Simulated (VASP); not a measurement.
# RbAgI2: structure and properties in VASP, part 3 of 6

Wanted: the relaxed cell of RbAgI2 and its properties. The cell is invented: it takes the structure of COD entry 9008829, AgI (space group 216 there), with some of its atoms replaced by other elements, volume scaled by an estimate. It may not be a known or stable phase.

VASP 6.6.1; PBE with rVV10; plane waves and PAW (I, Ag, Rb_sv); invented cell.

So far, gap on the k-mesh (eV): step 2 (rough relaxation of the start cell) 2.13; step 3 (relaxing cell and atoms (PBE + rVV10)) 2.11. The relaxed cell has a = 5.026, c = 7.696 Å (conventional setting).

## Step 4: Density, ELF and potential (PBE + rVV10)

The relaxed cell gets a fresh self-consistent run, on a basis set for its own volume, to fix the density and to check the remaining stress.

File INCAR:

```
SYSTEM = RbAgI2
PREC = Accurate
ENCUT = 400
EDIFF = 1E-06
NELM = 100
ISMEAR = 0
SIGMA = 0.05
LREAL = .FALSE.
ALGO = Normal
GGA = PE
LUSE_VDW = .TRUE.
IVDW_NL = 2
BPARAM = 10
CPARAM = 0.0093
LASPH = .TRUE.
NBANDS = 23
LORBIT = 11
LWAVE = .FALSE.
LCHARG = .TRUE.
ISIF = 2
LELF = .TRUE.
LVHAR = .TRUE.
```

File POSCAR:

```
RbAgI2
1.0
    5.0258463357      0.0000000000      0.0000000000
    0.0000000000      5.0258463357      0.0000000000
    0.0000000000      0.0000000000      7.6964204468
I Ag Rb
2 1 1
Direct
    0.0000000000      0.5000000000      0.1823794900
    0.5000000000      0.0000000000      0.8176205100
    0.0000000000      0.0000000000      0.0000000000
    0.5000000000      0.5000000000      0.5000000000
```

File KPOINTS:

```
Automatic mesh
0
Gamma
4 4 3
0 0 0
```

The projector-augmented-wave data sets are I, Ag and Rb_sv (PBE family, release 64).

Launch:

```
> mpirun -np 2 vasp_std
```

The log of the run:

```text
[banner, memory and clock lines left out]
running    2 mpi-ranks, on    1 nodes
 distrk:  each k-point on    2 cores,    1 groups
 distr:  one band on    1 cores,    2 groups

 POSCAR found type information on POSCAR I AgRb
 POSCAR found :  3 types and       4 ions
 [... a notice as in an earlier step ...]

 LDA part: xc-table for (Slater+PW92), standard interpolation
|                                                                             |
|           W    W    AA    RRRRR   N    N  II  N    N   GGGG   !!!           |
|           W    W   A  A   R    R  NN   N  II  NN   N  G    G  !!!           |
|           W    W  A    A  R    R  N N  N  II  N N  N  G       !!!           |
|           W WW W  AAAAAA  RRRRR   N  N N  II  N  N N  G  GGG   !            |
|           WW  WW  A    A  R   R   N   NN  II  N   NN  G    G                |
|           W    W  A    A  R    R  N    N  II  N    N   GGGG   !!!           |
|                                                                             |
|     The number of bands has been changed from the values supplied in        |
|     The orbitals not found in the WAVECAR file will be initialized with     |
|     random numbers, which is usually adequate. For correlated               |
|     calculations, however, you should redo the groundstate calculation.     |
|     I found NBANDS = 23. Now, NBANDS = 24.                                  |
|                                                                             |

 POSCAR, INCAR and KPOINTS ok, starting setup
 FFT: planning ... GRIDC
 FFT: planning ... GRID_SOFT
 FFT: planning ... GRID
 WAVECAR not read
 entering main loop
       N       E                     dE             d eps       ncg     rms          rms(c)
Total rVV10 correction in eV:      1.5521272    42.4271151
DAV:   1     0.185673163106E+03    0.18567E+03   -0.11704E+04   576   0.928E+02
DAV:   2     0.477893552282E+01   -0.18089E+03   -0.17301E+03   752   0.203E+02
DAV:   3    -0.829581752922E+01   -0.13075E+02   -0.13032E+02   896   0.547E+01
DAV:   4    -0.858709931026E+01   -0.29128E+00   -0.29110E+00   824   0.746E+00
DAV:   5    -0.859298236741E+01   -0.58831E-02   -0.58825E-02   824   0.804E-01    0.497E+00
Total rVV10 correction in eV:      1.5749643    42.4271148
DAV:   6    -0.830501043698E+01    0.28797E+00   -0.59853E-01   680   0.935E+00    0.372E+00
Total rVV10 correction in eV:      1.6001583    42.4271148
DAV:   7    -0.828389716288E+01    0.21113E-01   -0.48999E-01   720   0.297E+00    0.209E+00
Total rVV10 correction in eV:      1.6160247    42.4271148
DAV:   8    -0.828671114174E+01   -0.28140E-02   -0.25783E-02   792   0.115E+00    0.933E-01
Total rVV10 correction in eV:      1.6271987    42.4271148
DAV:   9    -0.828989372189E+01   -0.31826E-02   -0.55036E-03   728   0.495E-01    0.212E-01
Total rVV10 correction in eV:      1.6318902    42.4271148
DAV:  10    -0.829095739101E+01   -0.10637E-02   -0.14062E-03   712   0.329E-01    0.788E-02
Total rVV10 correction in eV:      1.6380338    42.4271148
DAV:  11    -0.829163711348E+01   -0.67972E-03   -0.11298E-03   680   0.192E-01    0.108E-01
Total rVV10 correction in eV:      1.6383167    42.4271148
DAV:  12    -0.829160273131E+01    0.34382E-04   -0.14051E-04   792   0.107E-01    0.554E-02
Total rVV10 correction in eV:      1.6388933    42.4271148
DAV:  13    -0.829161311901E+01   -0.10388E-04   -0.42327E-05   704   0.281E-02    0.586E-03
Total rVV10 correction in eV:      1.6389283    42.4271148
DAV:  14    -0.829161359091E+01   -0.47189E-06   -0.21537E-06   640   0.118E-02
Total rVV10 correction in eV:      1.6389315    42.4271148
Total rVV10 correction in eV:      1.6389228    42.4271148
   1 F= -.82916136E+01 E0= -.82916136E+01  d E =-.230908E-20
```

The job ended after 78 s (2 MPI ranks of AMD EPYC 7R43, shared host; peak memory 0.57 GiB; 2.6 min of CPU time).

OUTCAR, selected parts (step 4):

```text
  LATTYP: Found a simple tetragonal cell.
 ALAT       =     5.0258463357
 C/A-ratio  =     1.5313680389

The static configuration has the point symmetry D_2d.

 Found     12 irreducible k-points:

   k-points           NKPTS =     12   k-points in BZ     NKDIM =     12   number of bands    NBANDS=     24

   ENCUT  =  400.0 eV  29.40 Ry    5.42 a.u.   8.20  8.20 12.55*2*pi/ulx,y,z

   NELECT =      34.0000    total number of electrons

 E-fermi :   0.5250

 k-point     1 :       0.0000    0.0000    0.0000
  band No.  band energies     occupation
    ...
     13      -0.9396      2.00000
     14      -0.9396      2.00000
     15       0.1419      2.00000
     16       0.1605      2.00000
     17       0.1605      2.00000
     18       2.3181      0.00000
     19       4.0669      0.00000
     20       4.9527      0.00000
     21       5.6642      0.00000
     22       6.9994      0.00000
    ...

 k-point     2 :       0.2500    0.0000    0.0000
  band No.  band energies     occupation
    ...
     13      -1.2611      2.00000
     14      -0.6825      2.00000
     15      -0.3944      2.00000
     16       0.0737      2.00000
     17       0.1430      2.00000
     18       3.1323      0.00000
     19       4.5937      0.00000
     20       5.2112      0.00000
     21       5.9003      0.00000
     22       6.7677      0.00000
    ...

  Total        0.0275863      0.0275863      0.0518561      0.0000000      0.0000000      0.0000000
  in kB        0.2273509      0.2273509      0.4273689      0.0000000      0.0000000      0.0000000
  external PRESSURE =       0.2940235 kB  Pullay stress =       0.0000000 kB

  energy-cutoff  :      400.00
  volume of cell :      194.40
      direct lattice vectors                 reciprocal lattice vectors
     5.025846336  0.000000000  0.000000000     0.198971463  0.000000000  0.000000000
     0.000000000  5.025846336  0.000000000     0.000000000  0.198971463  0.000000000
     0.000000000  0.000000000  7.696420447     0.000000000  0.000000000  0.129930532

 POSITION                                       TOTAL-FORCE (eV/Angst)
 -----------------------------------------------------------------------------------
      0.00000      2.51292      1.40367        -0.000000     -0.000000      0.002294
      2.51292      0.00000      6.29275         0.000000     -0.000000     -0.002294
      0.00000      0.00000      0.00000         0.000000     -0.000000      0.000000
      2.51292      2.51292      3.84821         0.000000      0.000000      0.000000
 -----------------------------------------------------------------------------------
    total drift:                               -0.000000      0.000000      0.000000

  FREE ENERGIE OF THE ION-ELECTRON SYSTEM (eV)
  ---------------------------------------------------
  free  energy   TOTEN  =        -8.2916135909 eV

  energy  without entropy=       -8.2916135909  energy(sigma->0) =       -8.29161359

[... 4 parts as in an earlier step ...]

[... 6 further parts left out ...]
```

This step gave:

```yaml
scf_cycles: 14
bands: 24
free_energy_toten: -8.292 eV
fermi_energy: 0.525 eV
pressure: 0.02940 GPa
```

Valence electrons inside each PAW sphere by angular momentum. Sphere charges, by row:

| atom | s (e) | p (e) | d (e) | tot (e) |
| --- | --- | --- | --- | --- |
| I1 | 1.496 | 2.797 | 0.014 | 4.306 |
| I2 | 1.496 | 2.797 | 0.014 | 4.306 |
| Ag3 | 0.279 | 0.189 | 9.298 | 9.767 |
| Rb4 | 1.942 | 5.348 | 0.025 | 7.315 |

ELF in the ac plane at fractional y = 0.000, with atoms of I and Ag within 0.2 Å of it. It is the smooth field of the valence electrons, not physical close to the nuclei.

Ten even steps from '_' (0.00) to '@' (0.88), each cell a mean:
```
____::::==%%@@@@@@**::::..__
..::::--##@@@@@@@@@@++::::..
::::::++@@@@%%##@@@@##--..::
....::##@@@@**++%%@@%%++....
__..--##@@@@%%##%%@@%%**::..
__..--##@@@@@@@@@@@@%%++::__
____--**%%@@@@@@@@@@##++..__
____::==##%%@@@@%%%%**--..__
____..::==**####**++--..____
________..::------::..______
____________________________
____________________________
____________________________
____________________________
____________________________
____________________________
......__________________....
::::....____________....::::
::::::....____..____..::::::
__..::::....----::....::::__
____::::::==####**--..::..__
```
Columns run along a (5.0 Å), rows up along c (7.7 Å). Atoms in or near the plane, at fractional coordinates: I at (0.50, 0.82), Ag at (0.00, 0.00).

Electrostatic potential energy in the ac plane at fractional y = 0.000, with atoms of I and Ag within 0.2 Å of it. With pseudopotentials it is smooth inside the atoms' cores, unlike the true potential.

Values in eV, 21 rows by 14 columns, each cell a mean:
```
-63 -51 -23  -2   1  -1  -5  -7  -3   0   1  -8 -37 -59
-41 -28  -8   0  -3 -20 -46 -53 -35 -10  -1  -2 -17 -36
 -9  -4   0   0 -13 -53 -74 -75 -69 -33  -4   1  -1  -7
  2   3   3   0 -19 -66 -76 -76 -76 -45  -6   2   3   2
  4   4   4   1 -14 -56 -75 -76 -71 -35  -4   3   4   4
  5   5   4   3  -3 -24 -52 -58 -41 -12   0   4   5   5
  5   5   5   4   2  -2  -8 -11  -5   0   3   4   5   5
  5   5   5   4   4   3   2   2   3   4   4   5   5   5
  5   5   5   4   4   4   4   4   4   4   4   4   5   5
  4   4   4   4   4   4   4   4   4   4   4   4   4   4
  4   4   4   4   4   4   4   4   4   4   4   4   4   4
  5   4   4   4   4   4   4   4   4   4   4   4   4   5
  5   5   4   4   4   4   4   4   4   4   4   4   5   5
  5   5   5   4   4   4   4   4   4   4   4   5   5   5
  5   5   5   5   5   4   4   4   4   5   5   5   5   5
  5   5   5   5   5   5   5   5   5   5   5   5   5   5
  3   4   4   5   5   5   5   5   5   5   5   4   4   3
 -1   1   3   4   5   5   5   5   5   5   4   3   2   0
-25 -16  -2   3   4   5   5   5   5   5   4   1  -8 -22
-55 -42 -16   0   4   5   5   5   5   4   3  -5 -29 -51
-67 -56 -27  -2   3   3   3   3   3   3   2 -11 -42 -63
```
Columns run along a (5.0 Å; values clipped at the 3rd and 97th percentile), rows up along c (7.7 Å). Atoms in or near the plane, at fractional coordinates: I at (0.50, 0.82), Ag at (0.00, 0.00).

Valence density in the ac plane at fractional y = 0.000, with atoms of I and Ag within 0.2 Å of it. It is the smooth field of the valence electrons, not physical close to the nuclei.

Values in e/Å³, 21 rows by 14 columns, each cell a mean:
```
 5.8  3.5  1.2  0.3  0.2  0.3  0.4  0.4  0.4  0.3  0.2  0.5  2.1  4.8
 2.4  1.5  0.5  0.3  0.4  0.6  0.7  0.7  0.7  0.5  0.3  0.3  0.9  2.0
 0.6  0.4  0.2  0.3  0.5  0.7  0.3  0.1  0.5  0.6  0.4  0.2  0.3  0.5
 0.1  0.1  0.1  0.3  0.6  0.6 -0.1 -0.5  0.3  0.7  0.4  0.2  0.1  0.1
 0.0  0.1  0.1  0.2  0.5  0.6  0.2  0.0  0.5  0.6  0.4  0.1  0.1  0.0
 0.0  0.0  0.1  0.1  0.3  0.6  0.7  0.7  0.7  0.5  0.2  0.1  0.0  0.0
 0.0  0.0  0.0  0.1  0.2  0.3  0.5  0.5  0.4  0.3  0.1  0.1  0.0  0.0
 0.0  0.0  0.0  0.0  0.1  0.1  0.2  0.2  0.2  0.1  0.1  0.0  0.0  0.0
 0.0  0.0  0.0  0.0  0.0  0.1  0.1  0.1  0.1  0.0  0.0  0.0  0.0  0.0
 0.0  0.0  0.0  0.0  0.0  0.0  0.0  0.0  0.0  0.0  0.0  0.0  0.0  0.0
 0.0  0.0  0.0  0.0  0.0  0.0  0.0  0.0  0.0  0.0  0.0  0.0  0.0  0.0
 0.0  0.0  0.0  0.0  0.0  0.0  0.0  0.0  0.0  0.0  0.0  0.0  0.0  0.0
 0.0  0.0  0.0  0.0  0.0  0.0  0.0  0.0  0.0  0.0  0.0  0.0  0.0  0.0
 0.0  0.0  0.0  0.0  0.0  0.0  0.0  0.0  0.0  0.0  0.0  0.0  0.0  0.0
 0.0  0.0  0.0  0.0  0.0  0.0  0.0  0.0  0.0  0.0  0.0  0.0  0.0  0.0
 0.0  0.0  0.0  0.0  0.0  0.0  0.0  0.0  0.0  0.0  0.0  0.0  0.0  0.0
 0.1  0.1  0.0  0.0  0.0  0.0  0.0  0.0  0.0  0.0  0.0  0.0  0.0  0.1
 0.3  0.2  0.1  0.0  0.0  0.0  0.0  0.0  0.0  0.0  0.0  0.1  0.1  0.2
 1.3  0.8  0.3  0.1  0.0  0.0  0.0  0.0  0.0  0.0  0.1  0.2  0.5  1.1
 4.2  2.5  0.8  0.2  0.1  0.1  0.1  0.1  0.1  0.1  0.1  0.4  1.5  3.5
 7.1  4.2  1.4  0.3  0.1  0.1  0.1  0.2  0.1  0.1  0.2  0.6  2.5  5.8
```
Columns run along a (5.0 Å), rows up along c (7.7 Å). Atoms in or near the plane, at fractional coordinates: I at (0.50, 0.82), Ag at (0.00, 0.00).

In this run the pressure is 0.03 GPa, small enough to go on.

(Part 3 of 6 ends here.)

[Lines on the potential files, build, host, timing and source positions are cut from VASP's logs without a mark.]

[Logs are printed without paths, hosts, clocks, repeated set-up lines and the standing remarks that a program may print on its own settings, such as how far it seeks lower states.]

[Hosts, paths, dates, database ids (printed as entryN), source tags and the programs' standing remarks are cut or masked in the printed files.]

[A measured line is paired with the nearest computed mode of its activity, which favours agreement.]

[In band tables of VASP the shares of atoms and orbitals are scaled to a sum of 1 inside the atoms' spheres.]
